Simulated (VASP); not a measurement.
## SiNi with PBEsol + U: from relaxation to properties

What structure does SiNi take at this level, and what are its properties? The steps: full relaxation (PBEsol + U), second relaxation, single point with fields (PBEsol + U), bands along the symmetry lines (PBEsol + U), density of states (PBEsol + U), vibrations at Γ (PBEsol + U), volume scan with PBEsol + U, fit for PBEsol + U and a single point (PBEsol + U), changed input. The start is a cell from a database of measured crystal structures.

Main program and level: VASP 6.6.1; PBEsol, DFT+U (Ni d 4 eV), spin-polarised from a ferromagnetic start; plane waves and PAW (Si, Ni).

## (1) The starting structure

Before any relaxation, the start is as follows. Symmetry: Pnma, No. 62, orthorhombic system. The conventional cell has a = 5.173 Å, b = 3.338 Å, c = 5.605 Å, α = 90.00°, β = 90.00°, γ = 90.00°. Nearest to Si lie 6 Ni at 2.28 to 2.40 Å. Ni has 6 Si at 2.28 to 2.40 Å nearest. Farther neighbours are not listed.

Structure file:

```xyz
8
Lattice="5.1731 0.0000 0.0000 0.0000 3.3381 0.0000 0.0000 0.0000 5.6049" Properties=species:S:1:pos:R:3 pbc="T T T"
Si    1.6620    2.5036    0.4624
Si    0.9245    0.8345    3.2649
Si    4.2486    2.5036    2.3400
Si    3.5111    0.8345    5.1425
Ni    0.0403    0.8345    1.0510
Ni    2.5463    2.5036    3.8535
Ni    2.6268    0.8345    1.7514
Ni    5.1328    2.5036    4.5539
```

## (2) Full relaxation (PBEsol + U)

The start need not lie at this functional's minimum. ISIF = 3 frees volume, shape and positions, and EDIFFG sets the threshold on forces and stress at which the search stops. PBEsol restores the gradient expansion of exchange and is tuned for the cells of solids. A Hubbard U penalises fractional filling of the localised shell, which semilocal functionals favour.

The input, INCAR:

```
SYSTEM = SiNi
PREC = Accurate
ENCUT = 400
EDIFF = 1E-06
NELM = 100
ISMEAR = 0
SIGMA = 0.05
LREAL = .FALSE.
ALGO = Normal
GGA = PS
NBANDS = 43
ISPIN = 2
MAGMOM = 0 0 0 0 1 1 1 1
LDAU = .TRUE.
LDAUTYPE = 2
LDAUL = -1 2
LDAUU = 0 4
LDAUJ = 0 0
LDAUPRINT = 1
LASPH = .TRUE.
LMAXMIX = 4
LORBIT = 11
LWAVE = .FALSE.
LCHARG = .FALSE.
KPAR = 4
IBRION = 2
NSW = 60
ISIF = 3
EDIFFG = -0.01
```

The input, POSCAR:

```
SiNi
1.0
    5.1731000000      0.0000000000      0.0000000000
    0.0000000000      3.3381000000      0.0000000000
    0.0000000000      0.0000000000      5.6049000000
Si Ni
4 4
Direct
    0.3212800000      0.7500000000      0.0825000000
    0.1787200000      0.2500000000      0.5825000000
    0.8212800000      0.7500000000      0.4175000000
    0.6787200000      0.2500000000      0.9175000000
    0.0077900000      0.2500000000      0.1875200000
    0.4922100000      0.7500000000      0.6875200000
    0.5077900000      0.2500000000      0.3124800000
    0.9922100000      0.7500000000      0.8124800000
```

The input, KPOINTS:

```
Automatic mesh
0
Gamma
5 7 4
0 0 0
```

Potentials, in the order of the species: Si and Ni (PBE family, release 64).

Command:

```bash
mpirun -np 4 vasp_std
```

Log:

```text
[banner, memory and clock lines left out]
running    4 mpi-ranks, on    1 nodes
 distrk:  each k-point on    1 cores,    4 groups
 distr:  one band on    1 cores,    1 groups

 POSCAR found type information on POSCAR SiNi
 POSCAR found :  2 types and       8 ions
|                                                                             |
|               ----> ADVICE to this user running VASP <----                  |
|                                                                             |
|     You enforced a specific xc type in the INCAR file but a different       |
|     [... a line on the potential file left out ...]
|     I HOPE YOU KNOW WHAT YOU ARE DOING!                                     |
|                                                                             |

 LDA part: xc-table for (Slater+PW92), standard interpolation
 POSCAR, INCAR and KPOINTS ok, starting setup
 FFT: planning ... GRIDC
 FFT: planning ... GRID_SOFT
 FFT: planning ... GRID
 WAVECAR not read
 entering main loop
       N       E                     dE             d eps       ncg     rms          rms(c)
DAV:   1     0.336254949810E+03    0.33625E+03   -0.20035E+04  6192   0.126E+03
DAV:   2    -0.151191173275E+02   -0.35137E+03   -0.33064E+03  6211   0.295E+02
DAV:   3    -0.452319864103E+02   -0.30113E+02   -0.29033E+02  6950   0.105E+02
DAV:   4    -0.460051433994E+02   -0.77316E+00   -0.76967E+00  7369   0.161E+01
DAV:   5    -0.460249698307E+02   -0.19826E-01   -0.19820E-01  7417   0.239E+00    0.253E+01
DAV:   6    -0.511288075710E+02   -0.51038E+01   -0.57021E+01  7098   0.117E+02    0.255E+01
DAV:   7    -0.425602497032E+02    0.85686E+01   -0.23804E+01  7204   0.768E+01    0.515E+00
DAV:   8    -0.426640061912E+02   -0.10376E+00   -0.19035E+00  8169   0.943E+00    0.338E+00
DAV:   9    -0.425998219338E+02    0.64184E-01   -0.24357E-01  7404   0.579E+00    0.109E+00
DAV:  10    -0.426036805540E+02   -0.38586E-02   -0.19855E-02  8488   0.154E+00    0.504E-01
DAV:  11    -0.426040675922E+02   -0.38704E-03   -0.37891E-03  8573   0.480E-01    0.240E-01
DAV:  12    -0.426043679585E+02   -0.30037E-03   -0.16112E-03  7525   0.535E-01    0.136E-01
DAV:  13    -0.426045104492E+02   -0.14249E-03   -0.35093E-04  7206   0.250E-01    0.351E-02
DAV:  14    -0.426045144871E+02   -0.40379E-05   -0.62842E-05  7292   0.717E-02    0.169E-02
DAV:  15    -0.426045149546E+02   -0.46750E-06   -0.40309E-06  5734   0.162E-02
   1 F= -.42604515E+02 E0= -.42604419E+02  d E =-.426045E+02  mag=    -0.0003
 curvature:   0.00 expect dE= 0.000E+00 dE for cont linesearch  0.000E+00
 trial: gam= 0.00000 g(F)=  0.821E-02 g(S)=  0.755E+00 ort = 0.000E+00 (trialstep = 0.100E+01)
 search vector abs. value=  0.763E+00
 bond charge predicted
       N       E                     dE             d eps       ncg     rms          rms(c)
DAV:   1    -0.565141412346E+02   -0.13910E+02   -0.11619E+02  7038   0.129E+02    0.380E+01
DAV:   2    -0.623952471040E+02   -0.58811E+01   -0.13629E+02  7086   0.193E+02    0.345E+01
DAV:   3    -0.426002785894E+02    0.19795E+02   -0.53574E+01  7160   0.114E+02    0.787E+00
DAV:   4    -0.427472173171E+02   -0.14694E+00   -0.44476E+00  7213   0.112E+01    0.537E+00
DAV:   5    -0.426207995533E+02    0.12642E+00   -0.24933E-01  7849   0.676E+00    0.304E+00
DAV:   6    -0.425989539908E+02    0.21846E-01   -0.10328E-01  7296   0.282E+00    0.376E-01
DAV:   7    -0.425995583627E+02   -0.60437E-03   -0.82059E-03  8003   0.931E-01    0.340E-01
DAV:   8    -0.425992597938E+02    0.29857E-03   -0.14598E-03  7770   0.490E-01    0.388E-02
DAV:   9    -0.425992699975E+02   -0.10204E-04   -0.23113E-04  7207   0.832E-02    0.210E-02
DAV:  10    -0.425992686701E+02    0.13274E-05   -0.10174E-05  7335   0.196E-02    0.142E-02
DAV:  11    -0.425992684791E+02    0.19101E-06   -0.15778E-06  3858   0.134E-02
   2 F= -.42599268E+02 E0= -.42599263E+02  d E =0.524648E-02  mag=     0.0000
[... from here on, the cycles between the ionic steps are left out ...]
   3 F= -.42808204E+02 E0= -.42808191E+02  d E =-.203689E+00  mag=    -0.0000
   4 F= -.42808209E+02 E0= -.42808195E+02  d E =-.203694E+00  mag=     0.0000
   5 F= -.42813297E+02 E0= -.42813288E+02  d E =-.508805E-02  mag=    -0.0000
   6 F= -.42815363E+02 E0= -.42815349E+02  d E =-.715410E-02  mag=    -0.0000
   7 F= -.42817285E+02 E0= -.42817269E+02  d E =-.192220E-02  mag=     0.0000
   8 F= -.42817470E+02 E0= -.42817453E+02  d E =-.210760E-02  mag=    -0.0000
   9 F= -.42818101E+02 E0= -.42818074E+02  d E =-.630954E-03  mag=    -0.0000
  10 F= -.42818163E+02 E0= -.42818139E+02  d E =-.692716E-03  mag=     0.0000
  11 F= -.42818160E+02 E0= -.42818137E+02  d E =-.690040E-03  mag=     0.0000
  12 F= -.42818163E+02 E0= -.42818140E+02  d E =-.692960E-03  mag=    -0.0000
  13 F= -.42818164E+02 E0= -.42818140E+02  d E =-.693298E-03  mag=     0.0000
  14 F= -.42818447E+02 E0= -.42818413E+02  d E =-.283318E-03  mag=    -0.0000
  15 F= -.42818480E+02 E0= -.42818432E+02  d E =-.316654E-03  mag=    -0.0000
  16 F= -.42818486E+02 E0= -.42818442E+02  d E =-.322410E-03  mag=    -0.0000
  17 F= -.42818509E+02 E0= -.42818468E+02  d E =-.232008E-04  mag=    -0.0000
 trial-energy change:   -0.000023  1 .order   -0.000027   -0.000104    0.000050
 step:   0.8097(harm=  0.8557)  dis= 0.00063  next Energy=   -42.818518 (dE=-0.323E-04)
 bond charge predicted
       N       E                     dE             d eps       ncg     rms          rms(c)
DAV:   1    -0.428185512296E+02   -0.41524E-04   -0.10893E-03  7640   0.247E-01    0.566E-02
DAV:   2    -0.428185720273E+02   -0.20798E-04   -0.43909E-04  7196   0.319E-01    0.576E-02
DAV:   3    -0.428185177823E+02    0.54245E-04   -0.15331E-04  7102   0.201E-01    0.118E-02
DAV:   4    -0.428185164132E+02    0.13690E-05   -0.75724E-06  6780   0.186E-02    0.308E-03
DAV:   5    -0.428185163117E+02    0.10153E-06   -0.58812E-07  3288   0.975E-03
  18 F= -.42818516E+02 E0= -.42818474E+02  d E =-.303922E-04  mag=     0.0000
 curvature:  -0.47 expect dE=-0.152E-04 dE for cont linesearch -0.585E-06
 trial: gam= 0.25823 g(F)=  0.562E-05 g(S)=  0.269E-04 ort = 0.107E-04 (trialstep = 0.117E+01)
 search vector abs. value=  0.441E-04
 reached required accuracy - stopping structural energy minimisation
```

It took 5.8 min on 4 MPI ranks of AMD EPYC 9R45, shared host; peak memory 1.1 GiB.

Lines that name or quote the potential files are left out of all logs, and their timing lines are given in words.

[end of part 1 of 10]

[Lines on the potential files, build, host, timing and source positions are cut from VASP's logs without a mark.]

[Logs are printed without paths, hosts, clocks, repeated set-up lines and the standing remarks that a program may print on its own settings, such as how far it seeks lower states.]

[Hosts, paths, dates, database ids (printed as entryN), source tags and the programs' standing remarks are cut or masked in the printed files.]

[A measured line is paired with the nearest computed mode of its activity, which favours agreement.]

[In band tables of VASP the shares of atoms and orbitals are scaled to a sum of 1 inside the atoms' spheres.]
